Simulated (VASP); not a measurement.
# VSb2 (I4/mcm) in VASP: single point with PBEsol

Aim: the single point of VSb2 with PBEsol.

All numbers are computed with VASP 6.6.1; they aren't measurements. Logs are shortened: lines on timing, memory, paths and dates and some standing lists are left out, and cuts for length are marked.

## (1) The cell of the first run

It takes space group I4/mcm (No. 140, tetragonal). The conventional cell has a = 6.045 Å, b = 6.045 Å, c = 5.171 Å, α = 90.00°, β = 90.00°, γ = 90.00°. Within 3.4 Å of V (site symmetry 422) lie 2 V at 2.59 Å and 8 Sb at 2.63 Å. Sb (site symmetry m2m) has 11 Sb at 2.61 to 3.24 Å and 4 V at 2.63 Å within 3.4 Å.

## (2) Single point, PBEsol

Contents of INCAR:

```
ALGO = Normal
EDIFF = 1E-6
ENCUT = 500
GGA = PS
GGA_COMPAT = F
ISIF = 2
ISMEAR = 1
LASPH = T
LCHARG = F
LREAL = F
LWAVE = F
NBANDS = 32
NELM = 120
PREC = Accurate
SIGMA = 0.0545
```

Contents of KPOINTS:

```
k-points
0
Gamma
  7 7 7
```

Contents of POSCAR:

```
VSb2
1.0
   -3.0224007500      3.0224007500      2.5854467500
    3.0224007500     -3.0224007500      2.5854467500
    3.0224007500      3.0224007500     -2.5854467500
V Sb
2 4
Direct
    0.2500000000      0.2500000000      0.0000000000
    0.7500000000      0.7500000000      0.0000000000
    0.6529000000      0.1529000000      0.8058000000
    0.1529000000      0.3471000000      0.5000000000
    0.3471000000      0.8471000000      0.1942000000
    0.8471000000      0.6529000000      0.5000000000
```

Potentials or basis: VASP PAW PBE potentials, release 64 (V_sv, Sb).

Command:

```console
> cat potpaw_PBE.64/V_sv/POTCAR potpaw_PBE.64/Sb/POTCAR > POTCAR
> mpirun -np 1 vasp_std > vasp.out
```

OUTCAR:

```text
EDIFF = 1E-6
   ENCUT = 500
   GGA = PS
   ISIF = 2
   ISMEAR = 1
   LASPH = T
   LREAL = F
   NELM = 120
   PREC = Accurate

 ion  position               nearest neighbor table
   1  0.250  0.250  0.000-   2 2.59   2 2.59   4 2.63   4 2.63   6 2.63   6 2.63   3 2.63   5 2.63
                             3 2.63   5 2.63
   2  0.750  0.750  0.000-   1 2.59   1 2.59   6 2.63   6 2.63   4 2.63   4 2.63   5 2.63   3 2.63
                             5 2.63   3 2.63
   3  0.653  0.153  0.806-   5 2.61   2 2.63   1 2.63   2 2.63   1 2.63   5 3.07   5 3.07   6 3.18
                             4 3.18   4 3.18   6 3.18   6 3.24   4 3.24   4 3.24   6 3.24
   4  0.153  0.347  0.500-   6 2.61   1 2.63   2 2.63   1 2.63   2 2.63   6 3.07   6 3.07   5 3.18
                             3 3.18   3 3.18   5 3.18   3 3.24   5 3.24   3 3.24   5 3.24
   5  0.347  0.847  0.194-   3 2.61   1 2.63   2 2.63   1 2.63   2 2.63   3 3.07   3 3.07   6 3.18
                             4 3.18   6 3.18   4 3.18   6 3.24   4 3.24   6 3.24   4 3.24
   6  0.847  0.653  0.500-   4 2.61   2 2.63   1 2.63   2 2.63   1 2.63   4 3.07   4 3.07   5 3.18
                             3 3.18   3 3.18   5 3.18   3 3.24   5 3.24   5 3.24   3 3.24

  LATTYP: Found a body centered tetragonal cell.
 ALAT       =     6.0448015000
 C/A-ratio  =     0.8554281725

  Lattice vectors:

 A1 = (  -3.0224007500,   3.0224007500,   2.5854467500)
 A2 = (   3.0224007500,  -3.0224007500,   2.5854467500)
 A3 = (   3.0224007500,   3.0224007500,  -2.5854467500)

Analysis of symmetry for initial positions (statically):
=====================================================================
 Subroutine PRICEL returns:
 Original cell was already a primitive cell.

 Routine SETGRP: Setting up the symmetry group for a
 body centered tetragonal supercell.

 Subroutine GETGRP returns: Found 16 space group operations
 (whereof  8 operations were pure point group operations)
 out of a pool of 16 trial point group operations.

The static configuration has the point symmetry C_4h.
 The point group associated with its full space group is D_4h.

Analysis of symmetry for dynamics (positions and initial velocities):
=====================================================================
 Subroutine PRICEL returns:
 Original cell was already a primitive cell.

 Routine SETGRP: Setting up the symmetry group for a
 body centered tetragonal supercell.

 Subroutine GETGRP returns: Found 16 space group operations
 (whereof  8 operations were pure point group operations)
 out of a pool of 16 trial point group operations.

The dynamic configuration has the point symmetry C_4h.
 The point group associated with its full space group is D_4h.

 Subroutine INISYM returns: Found 16 space group operations
 (whereof  8 operations are pure point group operations),
 and found     1 'primitive' translations
[... 106 lines left out ...]
   NSW    =      0    number of steps for IOM
   IBRION =     -1    ionic relax: 0-MD 1-quasi-New 2-CG
   NFREE  =      0    steps in history (QN), initial steepest desc. (CG)
   ISIF   =      2    stress and relaxation
   ISYM   =      2    0-nonsym 1-usesym 2-fastsym
   POTIM  = 0.5000    time-step for ionic-motion
   TEBEG  =    0.0;   TEEND  =   0.0 temperature during run
   PSTRESS=    0.0 pullay stress
   NELECT =      46.0000    total number of electrons
   NUPDOWN=      -1.0000    fix difference up-down
   EMIN   =  10.00;   EMAX   =-10.00  energy-range for DOS
   EFERMI =   0.00;   METHOD = LEGACY
   ISMEAR =     1;   SIGMA  =   0.05  broadening in eV -4-tet -1-fermi 0-gaus
   EFERMI_NEDOS =   21; number of points for ismear=-14 and -15
   IALGO  =     38    algorithm
   IMIX   =      4    mixing-type and parameters
     AMIX     =   0.40;   BMIX     =  1.00
     AMIX_MAG =   1.60;   BMIX_MAG =  1.00
  volume/ion in A,a.u.               =      15.75       106.25
  Fermi-wavevector in a.u.,A,eV,Ry     =   1.287936  2.433846 22.569053  1.658779
  Thomas-Fermi vector in A             =   2.419920
   LORBIT       =      0    0 simple, 1 ext, 2 COOP (PROOUT), +10 PAW based schemes
   GGA     = PS    functional components
   LHFCALC =     F    Hartree Fock is set to
   AEXX    =    0.0000 exact exchange contribution
   IVDW    =     0    specifies the selected vdW correction
   LEPSILON=     F    determine dielectric tensor
   LRPA    =     F    only Hartree local field effects (RPA)
 non-spin polarized calculation
 Methfessel and Paxton  Order N= 1 SIGMA  =   0.05
  energy-cutoff  :      500.00
  volume of cell :       94.47
 maximum number of plane-waves:      2429
   NGX = 19   NGY = 19   NGZ = 19

 number of electron      45.9999997 magnetization

 Free energy of the ion-electron system (eV)
  ---------------------------------------------------
  ext. energy  EPLUGINS =         0.00000000
  ---------------------------------------------------
  free energy    TOTEN  =       -35.83366744 eV

  energy without entropy =      -35.83372115  energy(sigma->0) =      -35.83368535

 E-fermi :  14.2452     XC(G=0): -12.6014

 val. band max:       14.2433988372   @ k =  -0.1429  -0.1429   0.1429
 cond. band min:      14.2528635261   @ k =   0.4286   0.1429  -0.0000
 fundamental gap:      0.0094646889
 Fermi energy:        14.2451651913

 k-point     1 :       0.0000    0.0000    0.0000
  band No.  band energies     occupation
      1     -49.5851      2.00000
      2     -49.4878      2.00000
      3     -24.0181      2.00000
      4     -23.6263      2.00000
      5     -23.6263      2.00000
      6     -23.5391      2.00000
[... 829 lines left out ...]
     31      18.0922      0.00000
     32      18.6207      0.00000

 [... further k-points ...]
[... 5 lines left out ...]
  --------------------------------------------------------------------------------------
  -------------------------------------------------------------------------------------
  Total       25.7166742     25.7166742     21.4870569      0.0000000     -0.0000000      0.0000000
  in kB      436.1397800    436.1397800    364.4079397      0.0000000     -0.0000000      0.0000000
  external PRESSURE =     412.2291666 kB  Pullay stress =       0.0000000 kB

 VOLUME and BASIS-vectors are now :
 -----------------------------------------------------------------------------
  energy-cutoff  :      500.00
  volume of cell :       94.47
      direct lattice vectors                 reciprocal lattice vectors
    -3.022400750  3.022400750  2.585446750     0.000000000  0.165431404  0.193390175
     3.022400750 -3.022400750  2.585446750     0.165431404  0.000000000  0.193390175
     3.022400750  3.022400750 -2.585446750     0.165431404  0.165431404  0.000000000

 POSITION                                       TOTAL-FORCE (eV/Angst)
 -----------------------------------------------------------------------------------
      0.00000      0.00000      1.29272        -0.000000      0.000000      0.000000
      0.00000      0.00000      3.87817        -0.000000      0.000000      0.000000
      0.92425      3.94665      0.00000         0.876909      0.876909     -0.000000
      2.09815      0.92425      0.00000        -0.876909      0.876909      0.000000
      2.09815     -0.92425      2.58545        -0.876909     -0.876909     -0.000000
      0.92425      2.09815      2.58545         0.876909     -0.876909      0.000000
 -----------------------------------------------------------------------------------
    total drift:                                0.000000     -0.000000     -0.000000

  FREE ENERGIE OF THE ION-ELECTRON SYSTEM (eV)
  ---------------------------------------------------
  free  energy   TOTEN  =       -35.8336674435 eV

  energy  without entropy=      -35.8337211541  energy(sigma->0) =      -35.83368535
```

Wall time 2.1 min (1 thread of Intel Xeon Platinum 8259CL at 2.50GHz (Skylake/Cascade Lake), shared host); peak memory 0.25 GiB.

Results:

```yaml
Free_energy: -35.8337 eV
Pressure: 41.2 GPa
Largest_force: 1.240 eV/Å
Band_gap_on_the_k_mesh: zero (bands 23 and 24 overlap by 1.09 eV)
```

Forces on the atoms (eV/Å):
```
V    0.000  0.000  0.000
V    0.000  0.000  0.000
Sb   0.877  0.877  0.000
Sb  -0.877  0.877  0.000
Sb  -0.877 -0.877  0.000
Sb   0.877 -0.877  0.000
```

Stress tensor (GPa, compression positive):
```
43.61  0.00  0.00
 0.00 43.61  0.00
 0.00  0.00 36.44
```

Caveat: the cell stands under pressure; the PAW data sets were made with another functional, which shifts forces and pressure a little; spin-orbit coupling is left out, which moves the levels of the heavy elements.
